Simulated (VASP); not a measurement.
# WAu (F-43m) in VASP: notebook

The runs below take WAu through relaxation of cell and atoms, relaxation of shape and atoms at fixed volume, with PBE.

Program: VASP 6.6.1. These are calculated values, not measurements. Logs are shortened: lines on timing, memory, paths and dates and some standing lists are left out, and cuts for length are marked.

**1. The crystal as given**

The structure is cubic, space group F-43m (No. 216). Conventional cell: a = 5.496 Å, b = 5.496 Å, c = 5.496 Å, α = 90.00°, β = 90.00°, γ = 90.00°. W (site symmetry -43m) is surrounded by 4 Au at 2.38 Å. Around Au (site symmetry -43m) lie 4 W at 2.38 Å.

The cell was built by a generator and needn't be a form met in nature.

**2. Relaxation of cell and atoms, PBE**

INCAR

```
PREC     = Accurate       # precision mode
ENCUT    = 600            # plane-wave cutoff, eV
EDIFF    = 1E-6           # SCF threshold, eV
ISMEAR   = -1             # smearing method
SIGMA    = 0.05           # smearing width, eV
LREAL    = False          # projectors in reciprocal space
LASPH    = True           # aspherical terms in the spheres
NELM     = 80             # most SCF steps
ALGO     = Normal         # electronic algorithm
ISIF     = 3              # what is computed and relaxed
LWAVE    = False          # write WAVECAR
LCHARG   = False          # write CHGCAR
GGA      = PE             # functional
IBRION   = 2              # ionic algorithm
NSW      = 40             # ionic steps
EDIFFG   = -0.01          # ionic threshold
```

KPOINTS

```
Automatic mesh
0
Gamma
  8 8 8
```

POSCAR

```
WAu
1.0
    0.0000000000      2.7479792600      2.7479792600
    2.7479792600      0.0000000000      2.7479792600
    2.7479792600      2.7479792600      0.0000000000
W Au
1 1
Direct
    0.0000000000      0.0000000000      0.0000000000
    0.7500000000      0.7500000000      0.7500000000
```

Potentials or basis: VASP PAW PBE potentials, release 54 (W_sv, Au).

On the command line:

```bash
cat potpaw_PBE.54/W_sv/POTCAR potpaw_PBE.54/Au/POTCAR > POTCAR
mpirun -np 1 vasp_std > vasp.out
```

OUTCAR:

```text
PREC = Accurate
   ENCUT = 600
   EDIFF = 1E-6
   ISMEAR = -1
   LREAL = False
   LASPH = True
   NELM = 80
   ISIF = 3
   GGA = PE
   IBRION = 2
   NSW = 40
   EDIFFG = -0.01

 ion  position               nearest neighbor table
   1  0.000  0.000  0.000-   2 2.38   2 2.38   2 2.38   2 2.38
   2  0.750  0.750  0.750-   1 2.38   1 2.38   1 2.38   1 2.38

  LATTYP: Found a face centered cubic cell.
 ALAT       =     5.4959585200

  Lattice vectors:

 A1 = (   0.0000000000,   2.7479792600,   2.7479792600)
 A2 = (   2.7479792600,   0.0000000000,   2.7479792600)
 A3 = (   2.7479792600,   2.7479792600,   0.0000000000)

Analysis of symmetry for initial positions (statically):
=====================================================================
 Subroutine PRICEL returns:
 Original cell was already a primitive cell.

 Routine SETGRP: Setting up the symmetry group for a
 face centered cubic supercell.

 Subroutine GETGRP returns: Found 24 space group operations
 (whereof 24 operations were pure point group operations)
 out of a pool of 48 trial point group operations.

The static configuration has the point symmetry T_d .

Analysis of symmetry for dynamics (positions and initial velocities):
=====================================================================
 Subroutine PRICEL returns:
 Original cell was already a primitive cell.

 Routine SETGRP: Setting up the symmetry group for a
 face centered cubic supercell.

 Subroutine GETGRP returns: Found 24 space group operations
 (whereof 24 operations were pure point group operations)
 out of a pool of 48 trial point group operations.

The dynamic configuration has the point symmetry T_d .

 Subroutine INISYM returns: Found 24 space group operations
 (whereof 24 operations are pure point group operations),
 and found     1 'primitive' translations

----------------------------------------------------------------------------------------

                                     Primitive cell

  volume of cell :      41.5021

  direct lattice vectors                    reciprocal lattice vectors
     0.000000000  2.747979260  2.747979260    -0.181951883  0.181951883  0.181951883
     2.747979260  0.000000000  2.747979260     0.181951883 -0.181951883  0.181951883
     2.747979260  2.747979260  0.000000000     0.181951883  0.181951883 -0.181951883

  length of vectors
     3.886229539  3.886229539  3.886229539     0.315149905  0.315149905  0.315149905

  position of ions in fractional coordinates (direct lattice)
     0.000000000  0.000000000  0.000000000
     0.750000000  0.750000000  0.750000000

  ion indices of the primitive-cell ions
   primitive index   ion index
                 1           1
                 2           2

----------------------------------------------------------------------------------------

 KPOINTS: Automatic mesh

Automatic generation of k-mesh.
 Grid dimensions read from file:
 generate k-points for:    8    8    8

 Generating k-lattice:

  Cartesian coordinates                     Fractional coordinates (reciprocal lattice)
    -0.022743985  0.022743985  0.022743985     0.125000000  0.000000000  0.000000000
     0.022743985 -0.022743985  0.022743985     0.000000000  0.125000000  0.000000000
     0.022743985  0.022743985 -0.022743985     0.000000000  0.000000000  0.125000000

  Length of vectors
     0.039393738  0.039393738  0.039393738

  Shift w.r.t. Gamma in fractional coordinates (k-lattice)
     0.000000000  0.000000000  0.000000000

 Subroutine IBZKPT returns following result:
 ===========================================

 Found     29 irreducible k-points:

 Following reciprocal coordinates:
            Coordinates               Weight
  0.000000  0.000000  0.000000      1.000000
  0.125000  0.000000  0.000000      8.000000
  0.250000  0.000000  0.000000      8.000000
  0.375000  0.000000  0.000000      8.000000
  0.500000  0.000000  0.000000      4.000000
  0.125000  0.125000  0.000000      6.000000
[... 16 lines left out ...]
  0.500000  0.250000  0.125000     48.000000
 -0.375000  0.250000  0.125000     24.000000
 [... further k-points ...]
   k-points           NKPTS =     29   k-points in BZ     NKDIM =     29   number of bands    NBANDS=     16
   number of dos      NEDOS =    301   number of ions     NIONS =      2
   total plane-waves  NPLWV =  32768
   dimension x,y,z NGX =    32 NGY =   32 NGZ =   32
   dimension x,y,z NGXF=    64 NGYF=   64 NGZF=   64
   ions per type =               1   1
   NGX,Y,Z   is equivalent  to a cutoff of  13.69, 13.69, 13.69 a.u.
   NGXF,Y,Z  is equivalent  to a cutoff of  27.38, 27.38, 27.38 a.u.
 SYSTEM =  unknown system
   PREC   = accura    normal or accurate (medium, high low for compatibility)
   ISTART =      0    job   : 0-new  1-cont  2-samecut
   ICHARG =      2    charge: 1-file 2-atom 10-const
   ISPIN  =      1    spin polarized calculation?
   LNONCOLLINEAR =      F non collinear calculations
   LSORBIT =      F    spin-orbit coupling
   LASPH  =      T    aspherical Exc in radial PAW
   ENCUT  =  600.0 eV  44.10 Ry    6.64 a.u.   7.76  7.76  7.76*2*pi/ulx,y,z
   NELM   =     80;   NELMIN=  2; NELMDL= -5     # of ELM steps
   EDIFF  = 0.1E-05   stopping-criterion for ELM
   LREAL  =      F    real-space projection
   EDIFFG = -.1E-01   stopping-criterion for IOM
   NSW    =     40    number of steps for IOM
   IBRION =      2    ionic relax: 0-MD 1-quasi-New 2-CG
   NFREE  =      1    steps in history (QN), initial steepest desc. (CG)
   ISIF   =      3    stress and relaxation
   ISYM   =      2    0-nonsym 1-usesym 2-fastsym
   POTIM  = 0.5000    time-step for ionic-motion
   TEBEG  =    0.0;   TEEND  =   0.0 temperature during run
   PSTRESS=    0.0 pullay stress
   NELECT =      25.0000    total number of electrons
   NUPDOWN=      -1.0000    fix difference up-down
   EMIN   =  10.00;   EMAX   =-10.00  energy-range for DOS
   EFERMI =   0.00;   METHOD = LEGACY
   ISMEAR =    -1;   SIGMA  =   0.05  broadening in eV -4-tet -1-fermi 0-gaus
   EFERMI_NEDOS =   21; number of points for ismear=-14 and -15
   IALGO  =     38    algorithm
   IMIX   =      4    mixing-type and parameters
     AMIX     =   0.40;   BMIX     =  1.00
     AMIX_MAG =   1.60;   BMIX_MAG =  1.00
  volume/ion in A,a.u.               =      20.75       140.04
  Fermi-wavevector in a.u.,A,eV,Ry     =   1.382605  2.612744 26.008842  1.911596
  Thomas-Fermi vector in A             =   2.507280
   LORBIT       =      0    0 simple, 1 ext, 2 COOP (PROOUT), +10 PAW based schemes
   GGA     = PE    functional components
   LHFCALC =     F    Hartree Fock is set to
   AEXX    =    0.0000 exact exchange contribution
   IVDW    =     0    specifies the selected vdW correction
   LEPSILON=     F    determine dielectric tensor
   LRPA    =     F    only Hartree local field effects (RPA)
 conjugate gradient relaxation of ions
 non-spin polarized calculation
  energy-cutoff  :      600.00
  volume of cell :       41.50
 maximum number of plane-waves:      1411
   NGX = 15   NGY = 15   NGZ = 15

--------------------------------------- Ionic step        1  -------------------------------------------

 number of electron      24.9999999 magnetization

 Free energy of the ion-electron system (eV)
  ---------------------------------------------------
  ext. energy  EPLUGINS =         0.00000000
  ---------------------------------------------------
  free energy    TOTEN  =       -11.64309928 eV

  energy without entropy =      -11.62682025  energy(sigma->0) =      -11.63495976

------------------------ aborting loop because EDIFF is reached ----------------------------------------

  FORCE on cell =-STRESS in cart. coord.  units (eV):
  Direction    XX          YY          ZZ          XY          YZ          ZX
  --------------------------------------------------------------------------------------
  -------------------------------------------------------------------------------------
  Total        8.5889723      8.5889723      8.5889723     -0.0000000     -0.0000000     -0.0000000
  in kB      331.5747402    331.5747402    331.5747402     -0.0000000     -0.0000000     -0.0000000
  external PRESSURE =     331.5747402 kB  Pullay stress =       0.0000000 kB
[... 21 lines left out ...]
  energy  without entropy=      -11.6268202488  energy(sigma->0) =      -11.63495976

--------------------------------------- Ionic step        2  -------------------------------------------

 number of electron      24.9999999 magnetization

 E-fermi :   2.1602     XC(G=0):  -8.7476

 val. band max:        2.1551575754   @ k =   0.3750   0.2500   0.0000
 cond. band min:       2.1761784793   @ k =   0.3750   0.2500   0.0000
 fundamental gap:      0.0210209039
 Fermi energy:         2.1601577152

 k-point     1 :       0.0000    0.0000    0.0000
  band No.  band energies     occupation
      1     -72.6325      2.00000
      2     -36.7074      2.00000
      3     -36.7074      2.00000
      4     -36.7074      2.00000
      5      -3.3812      2.00000
      6      -1.9997      2.00000
[... 8 lines left out ...]
     15       2.7772      0.00001
     16       8.4354      0.00000
[... 502 lines left out ...]
  FREE ENERGIE OF THE ION-ELECTRON SYSTEM (eV)
  ---------------------------------------------------
  free  energy   TOTEN  =       -12.3108976402 eV

  energy  without entropy=      -12.2908966163  energy(sigma->0) =      -12.30089713

[... ionic steps 4 to 15 ...]

--------------------------------------- Ionic step       16  -------------------------------------------

 number of electron      25.0000000 magnetization

------------------------ aborting loop because EDIFF is reached ----------------------------------------

  FORCE on cell =-STRESS in cart. coord.  units (eV):
  Direction    XX          YY          ZZ          XY          YZ          ZX
  --------------------------------------------------------------------------------------
  -------------------------------------------------------------------------------------
  Total        0.0862443      0.0862443      0.0862443     -0.0000000     -0.0000000      0.0000000
  in kB        2.8106829      2.8106829      2.8106829     -0.0000000     -0.0000000      0.0000000
  external PRESSURE =       2.8106829 kB  Pullay stress =       0.0000000 kB
[... 57 lines left out ...]
  energy  without entropy=      -12.3030704973  energy(sigma->0) =      -12.31278063

--------------------------------------- Ionic step       18  -------------------------------------------

 number of electron      25.0000000 magnetization

 Free energy of the ion-electron system (eV)
  ---------------------------------------------------
  ext. energy  EPLUGINS =         0.00000000
  ---------------------------------------------------
  free energy    TOTEN  =       -12.32251060 eV

  energy without entropy =      -12.30305104  energy(sigma->0) =      -12.31278082

 E-fermi :   5.6116     XC(G=0): -10.6450

 val. band max:        5.5774211336   @ k =  -0.3750   0.2500   0.1250
 cond. band min:       5.6467796167   @ k =   0.3750   0.2500   0.0000
 fundamental gap:      0.0693584830
 Fermi energy:         5.6115500848

 k-point     1 :       0.0000    0.0000    0.0000
  band No.  band energies     occupation
      1     -68.7314      2.00000
      2     -32.9163      2.00000
      3     -32.9163      2.00000
      4     -32.9163      2.00000
      5      -1.9019      2.00000
      6      -0.0998      2.00000
[... 8 lines left out ...]
     15       7.1285      0.00000
     16      13.9680      0.00000
[... 466 lines left out ...]
  FREE ENERGIE OF THE ION-ELECTRON SYSTEM (eV)
  ---------------------------------------------------
  free  energy   TOTEN  =       -12.3225106011 eV

  energy  without entropy=      -12.3030510401  energy(sigma->0) =      -12.31278082

 reached required accuracy - stopping structural energy minimisation
```

It took 2.7 min on 1 thread of Intel Xeon Platinum 8259CL at 2.50GHz (Skylake/Cascade Lake), shared host; peak memory 0.2 GiB.

Results:

```yaml
Free_energy: -12.3225 eV
Relaxed_volume: 24.65 Å³/atom
Relaxed_cell: a = 4.116 Å, b = 4.116 Å, c = 4.116 Å, α = 60.00°, β = 60.00°, γ = 60.00°
Space_group_after_relaxing_to_0.05_Å: F-43m (No. 216)
Energy_gained_by_relaxing: 339.7 meV/atom
Ionic_steps: 18
Pressure_after_relaxing: -0.1 GPa
Band_gap_on_the_k_mesh: none (metal or under the smearing width)
```

Step by step:
```
step  energy change (eV)  largest force (eV/Å)  pressure (GPa)  volume (Å³)
   1              0.0000                0.0000           33.16        41.50
   2              1.3234                0.0000          -17.67        73.01
   3             -0.6678                0.0000           -2.93        50.50
   4             -0.6787                0.0000           -0.77        49.57
   5             -0.6794                0.0000           -0.07        49.26
   6             -0.6792                0.0000            0.39        49.10
   7             -0.6792                0.0000            0.43        49.10
   8             -0.6792                0.0000            0.39        49.12
   9             -0.6792                0.0000            0.39        49.12
  10             -0.6792                0.0000            0.38        49.12
  11             -0.6793                0.0000            0.39        49.12
  12             -0.6793                0.0000            0.39        49.12
  13             -0.6793                0.0000            0.40        49.12
  14             -0.6793                0.0000            0.36        49.13
  15             -0.6793                0.0000            0.33        49.14
  16             -0.6793                0.0000            0.28        49.16
  17             -0.6794                0.0000            0.18        49.21
  18             -0.6794                0.0000           -0.05        49.29
```

Final structure:
```xyz
2
Lattice="0.0000 2.9102 2.9102 2.9102 0.0000 2.9102 2.9102 2.9102 0.0000" Properties=species:S:1:pos:R:3 pbc="T T T"
W     0.0000    0.0000    0.0000
Au    4.3653    4.3653    4.3653
```

Caveat: the volume moved by over 15 % at a fixed basis, so the end points are rough.

**3. Relaxation of cell and atoms, PBE**

INCAR is that of step 2.

KPOINTS is that of step 2.

POSCAR is that of step 2.

Potentials or basis: VASP PAW PBE potentials, release 54 (W, Au).

On the command line:

```bash
cat potpaw_PBE.54/W/POTCAR potpaw_PBE.54/Au/POTCAR > POTCAR
mpirun -np 1 vasp_std > vasp.out
```

Wall time 86 s (1 thread of Intel Xeon Platinum 8259CL at 2.50GHz (Skylake/Cascade Lake), shared host); peak memory 0.2 GiB.

The run converged. Its results:

```
Free energy                            : -12.3802 eV
Relaxed volume                         : 24.37 Å³/atom
Relaxed cell                           : a = 4.100 Å, b = 4.100 Å, c = 4.100 Å, α = 60.00°, β = 60.00°, γ = 60.00°
Space group after relaxing (to 0.05 Å) : F-43m (No. 216)
Energy gained by relaxing              : 292.0 meV/atom
Ionic steps                            : 5
Pressure after relaxing                : 0.0 GPa
Band gap on the k mesh                 : none (metal or under the smearing width)
```

The path:
```tsv
step	energy change (eV)	largest force (eV/Å)	pressure (GPa)	volume (Å³)
1	0.0000	0.0000	30.17	41.50
2	1.1320	0.0000	-17.91	69.68
3	-0.5762	0.0000	-2.45	49.73
4	-0.5835	0.0000	-0.58	48.96
5	-0.5840	0.0000	0.00	48.73
```

Final structure:
```xyz
2
Lattice="0.0000 2.8991 2.8991 2.8991 0.0000 2.8991 2.8991 2.8991 0.0000" Properties=species:S:1:pos:R:3 pbc="T T T"
W     0.0000    0.0000    0.0000
Au    4.3487    4.3487    4.3487
```

Levels at points of the mesh, in eV from the Fermi level:
```
           k point  band 6  band 7  band 8  band 9  band 10  band 11  band 12
(0.00, 0.00, 0.00)   -5.66   -0.74   -0.74   -0.74     1.54     1.54     8.53
(0.50, 0.00, 0.00)   -4.99   -1.83   -0.26   -0.26     1.36     1.36     2.01
(0.50, 0.50, 0.00)   -4.01   -2.75    0.36    1.27     1.47     1.47     2.75
```

Caveat: the volume moved by over 15 % at a fixed basis, so the end points are rough. Spin-orbit coupling is left out, which matters for the levels of Au, W.

**4. Relaxation of shape and atoms at fixed volume, PBE**

INCAR

```
SYSTEM = WAu
PREC = Normal
ENCUT = 600
EDIFF = 1E-5
ISMEAR = -1
SIGMA = 0.05
LREAL = .FALSE.
LASPH = .TRUE.
NELM = 80
ALGO = Normal
ISIF = 4
LWAVE = .FALSE.
LCHARG = .FALSE.
GGA = PE
IBRION = 2
NSW = 40
EDIFFG = -0.01
```

KPOINTS

```
regular mesh
0
G
  8 8 8
  0 0 0
```

POSCAR is that of step 3.

Potentials or basis: VASP PAW PBE potentials, release 64 (W_sv, Au).

On the command line:

```bash
cat potpaw_PBE.64/W_sv/POTCAR potpaw_PBE.64/Au/POTCAR > POTCAR
mpirun -np 1 vasp_std > vasp.out
```

Wall time 11 s (1 thread of Intel Xeon Platinum 8259CL at 2.50GHz (Skylake/Cascade Lake), shared host); peak memory 0.15 GiB.

The run converged. Its results:

```
Free energy             : -11.6431 eV
Pressure after relaxing : 33.2 GPa
Band gap on the k mesh  : none (metal or under the smearing width)
```

Final structure:
```
W Au
1.0
     0.00000    2.74798    2.74798
     2.74798    0.00000    2.74798
     2.74798    2.74798    0.00000
W Au
1 1
Direct
  0.00000 0.00000 0.00000
  0.75000 0.75000 0.75000
```

Levels at points of the mesh, in eV from the Fermi level:
```
           k point  band 10  band 11  band 12  band 13  band 14  band 15  band 16
(0.00, 0.00, 0.00)    -6.33    -0.86    -0.86    -0.86     2.13     2.13     9.20
(0.50, 0.00, 0.00)    -5.59    -2.21    -0.21    -0.21     1.82     1.82     2.61
(0.50, 0.50, 0.00)    -4.23    -3.20     0.38     1.48     1.98     1.98     3.73
```

Caveat: the relaxation stopped at its first step, so nothing moved; the pressure on the cell as given is tens of GPa.

**5. The reference run**

An earlier run on the cell as given: functional PBE; potentials or basis VASP PAW PBE potentials, release 64 (W_sv, Au); cutoff 520 eV; k mesh 8 × 8 × 8; occupations fermi-dirac, width 0.05 eV; no spin polarisation.

- Pressure: 33.1 GPa
- Band gap on the k mesh: none (metal or under the smearing width)

**6. Overview**

```tsv
task	potentials or basis	cell	cutoff (eV)	other keys	gap on the mesh (eV)	pressure (GPa)	relaxed volume (Å³/atom)
relaxation of cell and atoms	VASP PAW PBE potentials, release 54 (W_sv, Au)	relaxed	600	-	none	-0.1	24.65
relaxation of cell and atoms	VASP PAW PBE potentials, release 54 (W, Au)	relaxed	600	-	none	0.0	24.37
relaxation of shape and atoms at fixed volume	VASP PAW PBE potentials, release 64 (W_sv, Au)	relaxed at fixed volume	600	ISIF = 4; EDIFF = 1e-05; PREC = Normal	none	33.2	-
single point	VASP PAW PBE potentials, release 64 (W_sv, Au)	as given	520	-	none	33.1	-
```

Alike in all rows: level PBE; no spin polarisation; k mesh 8 × 8 × 8; smearing fermi-dirac 0.05 eV.

Caveats: the volume moved by over 15 % at a fixed basis, so the end points are rough (some runs); the pressure on the cell as given is tens of GPa (some runs); the relaxation stopped at its first step, so nothing moved (some runs).

Absolute energies hang on the potentials; compare differences alone.
